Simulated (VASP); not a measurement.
Method: PBE GGA, VASP's PBE PAW potentials (set 64) (plane waves; VASP).

Input for VASP

**INCAR**
```
# general
SYSTEM = Na
PREC   = Accurate
ENCUT  = 400
LREAL  = .False.
LASPH  = .True.

# electronic loop
EDIFF  = 1E-6   # SCF stop (eV)
NELM   = 100
ALGO   = Normal   # blocked Davidson

# smearing
ISMEAR = 1
SIGMA  = 0.1   # width (eV)

# functional
GGA    = PE   # PBE

# ions
ISIF   = 2   # forces and stress, cell fixed

# output
LWAVE  = .False.
LCHARG = .False.
```

POSCAR:
```
Na
4.3468020
 -0.4979092675   0.4943006376   0.5000000000
  0.4979092675  -0.4943006376   0.5000000000
  0.4979092675   0.4943006376  -0.5000000000
Na
1
Cartesian
  0.0000000000   0.0000000000   0.0000000000
```

File KPOINTS:
```
kpoints
0
M
  13 13 13
```

POTCAR, in this order: Na_pv (PBE.64 set). Program: vasp_std.

What VASP printed:

### OSZICAR
```
       N       E                     dE             d eps       ncg     rms          rms(c)
DAV:   1     0.172394413671E+02    0.17239E+02   -0.35588E+03  4942   0.678E+02
DAV:   2    -0.931083405711E+00   -0.18171E+02   -0.18161E+02  4991   0.131E+02
DAV:   3    -0.129984697060E+01   -0.36876E+00   -0.36876E+00  6321   0.265E+01
DAV:   4    -0.130321570463E+01   -0.33687E-02   -0.33687E-02  5908   0.215E+00
DAV:   5    -0.130326250404E+01   -0.46799E-04   -0.46799E-04  6293   0.218E-01    0.205E-01
DAV:   6    -0.130310990522E+01    0.15260E-03   -0.54320E-04  5796   0.374E-01    0.139E-01
DAV:   7    -0.130304838418E+01    0.61521E-04   -0.11576E-03  5110   0.453E-01    0.148E-02
DAV:   8    -0.130303925851E+01    0.91257E-05   -0.53678E-05  6188   0.163E-01    0.312E-03
DAV:   9    -0.130303992056E+01   -0.66204E-06   -0.22873E-07  3003   0.665E-03
   1 F= -.13030399E+01 E0= -.13028966E+01  d E =-.430002E-03
```

File OUTCAR:
```
------------------------ aborting loop because EDIFF is reached ----------------------------------------
  FORCE on cell =-STRESS in cart. coord.  units (eV):
  Direction    XX          YY          ZZ          XY          YZ          ZX
  --------------------------------------------------------------------------------------
  Total       -0.1899355     -0.1973446     -0.1831019      0.0000000      0.0000000      0.0000000
  in kB       -7.5272421     -7.8208674     -7.2564224      0.0000000      0.0000000      0.0000000
  external PRESSURE =      -7.5348440 kB  Pullay stress =       0.0000000 kB
  volume of cell :       40.43
      direct lattice vectors                 reciprocal lattice vectors
    -2.164313000  2.148627000  2.173401000     0.000000000  0.232706747  0.230054187
     2.164313000 -2.148627000  2.173401000     0.231020190  0.000000000  0.230054187
     2.164313000  2.148627000 -2.173401000     0.231020190  0.232706747  0.000000000
 POSITION                                       TOTAL-FORCE (eV/Angst)
 -----------------------------------------------------------------------------------
      0.00000      0.00000      0.00000         0.000000      0.000000     -0.000000
 -----------------------------------------------------------------------------------
    total drift:                               -0.000000      0.000000      0.000000
  FREE ENERGIE OF THE ION-ELECTRON SYSTEM (eV)
  ---------------------------------------------------
  free  energy   TOTEN  =        -1.3030399206 eV

  energy  without entropy=       -1.3026099183  energy(sigma->0) =       -1.30289659
```
(Selected blocks of OUTCAR.)

The crystal is Na in the bcc structure, with the cell slightly strained from cubic to body-centred orthorhombic (Immm). The cell was not relaxed at this level. The run is one of a series of settings (KPOINTS 13×13×13 Monkhorst-Pack mesh against the base run), some of them coarse on purpose.
